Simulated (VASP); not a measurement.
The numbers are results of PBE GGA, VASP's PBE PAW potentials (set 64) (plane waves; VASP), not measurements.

Input for VASP

### POSCAR
```
AuAl2(110) slab
1
    4.2825520718     0.0000000000     0.0000000000
    0.0000000000     6.0564427748     0.0000000000
    0.0000000000     0.0000000000    27.9887621429
Al Au
12 6
Direct
  0.5000000000   0.2543971394   0.3078807540
  0.0000000000   0.2501776837   0.3852732377
  0.0000000000   0.7498223163   0.3852732377
  0.5000000000   0.7456028606   0.3078807540
  0.5000000000   0.2498989980   0.4622341131
  0.0000000000   0.2501010020   0.5377658869
  0.0000000000   0.7498989980   0.5377658869
  0.5000000000   0.7501010020   0.4622341131
  0.5000000000   0.2498223163   0.6147267623
  0.0000000000   0.2456028606   0.6921192460
  0.0000000000   0.7543971394   0.6921192460
  0.5000000000   0.7501776837   0.6147267623
  0.0000000000   0.0000000000   0.3098144429
  0.5000000000   0.5000000000   0.3861301875
  0.0000000000   0.0000000000   0.4614951663
  0.5000000000   0.5000000000   0.5385048337
  0.0000000000   0.0000000000   0.6138698125
  0.5000000000   0.5000000000   0.6901855571
```

### INCAR
```
! general
SYSTEM =AuAl2(110) slab
PREC   =Normal
ENCUT  =400
LREAL  =Auto
LASPH  =T

! electronic loop
EDIFF  =1E-6
NELM   =100
NELMIN =4
ALGO   =Normal
LMAXMIX=6

! smearing
ISMEAR =1
SIGMA  =0.1

! functional
GGA    =PE

! output
LWAVE  =F
LCHARG =F
LORBIT =11
LVHAR  =T

! other
LDIPOL =T
IDIPOL =3
DIPOL  =0.5 0.5 0.5
```

### KPOINTS
```
Automatic mesh
0
Gamma
7 5 1
0 0 0
```

POTCAR, in this order: Al Au (PBE.64 set). Program: vasp_std. Read from the step before: WAVECAR.

Output of the run:

OUTCAR:
```
 ion  position               nearest neighbor table
   1  0.500  0.254  0.308-  13 2.64  13 2.64  14 2.65   4 2.97   2 3.05   2 3.05   4 3.08
   2  0.000  0.250  0.385-  13 2.60  15 2.62  14 2.62  14 2.62   3 3.03   3 3.03   5 3.04   5 3.04
                             1 3.05   1 3.05
   3  0.000  0.750  0.385-  13 2.60  15 2.62  14 2.62  14 2.62   2 3.03   2 3.03   8 3.04   8 3.04
                             4 3.05   4 3.05
   4  0.500  0.746  0.308-  13 2.64  13 2.64  14 2.65   1 2.97   3 3.05   3 3.05   1 3.08
   5  0.500  0.250  0.462-  14 2.61  16 2.62  15 2.62  15 2.62   6 3.01   6 3.01   8 3.03   8 3.03
                             2 3.04   2 3.04
   6  0.000  0.250  0.538-  17 2.61  15 2.62  16 2.62  16 2.62   5 3.01   5 3.01   7 3.03   7 3.03
                             9 3.04   9 3.04
   7  0.000  0.750  0.538-  17 2.61  15 2.62  16 2.62  16 2.62   8 3.01   8 3.01   6 3.03   6 3.03
                            12 3.04  12 3.04
   8  0.500  0.750  0.462-  14 2.61  16 2.62  15 2.62  15 2.62   7 3.01   7 3.01   5 3.03   5 3.03
                             3 3.04   3 3.04
   9  0.500  0.250  0.615-  18 2.60  16 2.62  17 2.62  17 2.62  12 3.03  12 3.03   6 3.04   6 3.04
                            10 3.05  10 3.05
  10  0.000  0.246  0.692-  18 2.64  18 2.64  17 2.65  11 2.97   9 3.05   9 3.05  11 3.08
  11  0.000  0.754  0.692-  18 2.64  18 2.64  17 2.65  10 2.97  12 3.05  12 3.05  10 3.08
  12  0.500  0.750  0.615-  18 2.60  16 2.62  17 2.62  17 2.62   9 3.03   9 3.03   7 3.04   7 3.04
                            11 3.05  11 3.05
  13  0.000  0.000  0.310-   2 2.60   3 2.60   1 2.64   4 2.64   1 2.64   4 2.64
  14  0.500  0.500  0.386-   5 2.61   8 2.61   2 2.62   3 2.62   2 2.62   3 2.62   1 2.65   4 2.65
  LATTYP: Found a simple orthorhombic cell.
 ALAT       =     4.2825520718
...
```

### OSZICAR
```
       N       E                     dE             d eps       ncg     rms          rms(c)
DAV:   1    -0.684701022805E+02   -0.68470E+02   -0.42672E-04  1770   0.126E-01    0.284E-02
DAV:   2    -0.684700291587E+02    0.73122E-04   -0.89759E-04  1725   0.185E-01    0.213E-02
DAV:   3    -0.684699950280E+02    0.34131E-04   -0.12609E-04  1711   0.678E-02    0.566E-03
DAV:   4    -0.684699957034E+02   -0.67540E-06   -0.12057E-05  1811   0.118E-02    0.222E-03
DAV:   5    -0.684699957860E+02   -0.82558E-07   -0.37268E-07   937   0.361E-03
   1 F= -.68469996E+02 E0= -.68469666E+02  d E =-.988594E-03
```

OUTCAR:
```
------------------------ aborting loop because EDIFF is reached ----------------------------------------
  FORCE on cell =-STRESS in cart. coord.  units (eV):
  Direction    XX          YY          ZZ          XY          YZ          ZX
  --------------------------------------------------------------------------------------
  Total       -5.7032659     -3.9757074      0.2207313      0.0000000      0.0000000      0.0000000
  in kB      -12.5872322     -8.7744729      0.4871587      0.0000000      0.0000000      0.0000000
  external PRESSURE =      -6.9581821 kB  Pullay stress =       0.0000000 kB
  volume of cell :      725.95
      direct lattice vectors                 reciprocal lattice vectors
     4.282552072  0.000000000  0.000000000     0.233505625  0.000000000  0.000000000
     0.000000000  6.056442775  0.000000000     0.000000000  0.165113423  0.000000000
     0.000000000  0.000000000 27.988762143     0.000000000  0.000000000  0.035728625
 POSITION                                       TOTAL-FORCE (eV/Angst)
 -----------------------------------------------------------------------------------
      2.14128      1.54074      8.61720        -0.000000      0.012114      0.000333
      0.00000      1.51519     10.78332        -0.000000      0.008369     -0.012729
      0.00000      4.54126     10.78332        -0.000000     -0.008369     -0.012729
      2.14128      4.51570      8.61720        -0.000000     -0.012114      0.000333
      2.14128      1.51350     12.93736         0.000000     -0.001365     -0.009335
      0.00000      1.51472     15.05140        -0.000000      0.001365      0.009335
      0.00000      4.54172     15.05140         0.000000     -0.001365      0.009335
      2.14128      4.54294     12.93736        -0.000000      0.001365     -0.009335
      2.14128      1.51303     17.20544        -0.000000     -0.008369      0.012729
      0.00000      1.48748     19.37156        -0.000000     -0.012114     -0.000333
      0.00000      4.56896     19.37156        -0.000000      0.012114     -0.000333
      2.14128      4.54341     17.20544        -0.000000      0.008369      0.012729
      0.00000      0.00000      8.67132        -0.000000     -0.000000     -0.021548
      2.14128      3.02822     10.80731        -0.000000     -0.000000      0.003202
      0.00000      0.00000     12.91668        -0.000000     -0.000000      0.010759
      2.14128      3.02822     15.07208        -0.000000     -0.000000     -0.010759
      0.00000      0.00000     17.18146        -0.000000     -0.000000     -0.003202
      2.14128      3.02822     19.31744        -0.000000     -0.000000      0.021548
 -----------------------------------------------------------------------------------
    total drift:                                0.000000     -0.000000      0.000000
  FREE ENERGIE OF THE ION-ELECTRON SYSTEM (eV)
  ---------------------------------------------------
  free  energy   TOTEN  =       -68.4699957860 eV

  energy  without entropy=      -68.4690071917  energy(sigma->0) =      -68.46966625

 total charge

# of ion       s       p       d       tot
------------------------------------------
    1        0.446   0.290   0.000   0.737
    2        0.402   0.341   0.000   0.743
    3        0.402   0.341   0.000   0.743
    4        0.446   0.290   0.000   0.737
    5        0.398   0.344   0.000   0.742
    6        0.398   0.344   0.000   0.742
    7        0.398   0.344   0.000   0.742
    8        0.398   0.344   0.000   0.742
    9        0.402   0.341   0.000   0.743
   10        0.446   0.290   0.000   0.737
   11        0.446   0.290   0.000   0.737
   12        0.402   0.341   0.000   0.743
   13        0.740   0.462   8.606   9.807
   14        0.748   0.645   8.557   9.951
   15        0.746   0.673   8.544   9.963
   16        0.746   0.673   8.544   9.963
   17        0.748   0.645   8.557   9.951
   18        0.740   0.462   8.606   9.807
--------------------------------------------------
tot          9.453   7.462  51.413  68.328
```
(Selected blocks of OUTCAR.)

The cell is a thin slab with vacuum, built from AuAl2 (fluorite): (110) face.
